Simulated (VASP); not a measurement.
VASP runs on Cd (hcp) share one base input (PBE GGA, plane waves, VASP's PBE PAW potentials (set 64)) and change the settings named in each case.

### INCAR
```
SYSTEM = Cd
PREC = Accurate; ENCUT = 400; LREAL = F
LASPH = T
EDIFF = 1E-6; NELM = 100; ALGO = Normal
LMAXMIX = 4
ISMEAR = 1; SIGMA = 0.1
GGA = PE
ISIF = 2
LWAVE = F; LCHARG = F
```

File POSCAR:
```
Cd
1.0
  1.5120550000  -2.5748210000   0.0000000000
  1.5120550000   2.5748210000   0.0000000000
  0.0000000000   0.0000000000   5.7200160000
Cd
2
Direct
  0.3333330000   0.6666670000   0.2500000000
  0.6764400000   0.3431060000   0.7500000000
```

File KPOINTS:
```
Automatic mesh
0
G
 13 13 6
0 0 0
```

POTCAR, in this order: Cd (PBE.64 set). Program: vasp_std.

```json
[
 {"change": "base run", "pressure (GPa)": "0.62", "electronic steps": "11"},
 {"change": "EDIFF = 1E-2", "pressure (GPa)": "4.15", "electronic steps": "7"},
 {"change": "EDIFF = 1E-3", "pressure (GPa)": "0.15", "electronic steps": "8"},
 {"change": "EDIFF = 1E-4", "pressure (GPa)": "0.66", "electronic steps": "9"},
 {"change": "EDIFF = 1E-5", "pressure (GPa)": "0.63", "electronic steps": "11"},
 {"change": "EDIFF = 1E-8", "pressure (GPa)": "0.62", "electronic steps": "13"}
]
```

The pressures at EDIFF = 1E-2 and 1E-3 are not converged: these runs stop before the density is self-consistent. From 1E-5 on, the pressure holds at 0.62 to 0.63 GPa.

Left out are runs that ran out of time, are held back, or changed the cell or the kind of run, fixed moments of cells without a moment, rows past the twelfth, gaps on odd meshes, pressures of charged cells and columns that move by less than the noise.

The compound is Cd in the hcp structure. The cell was not relaxed at this level, it is distorted from the ideal structure.
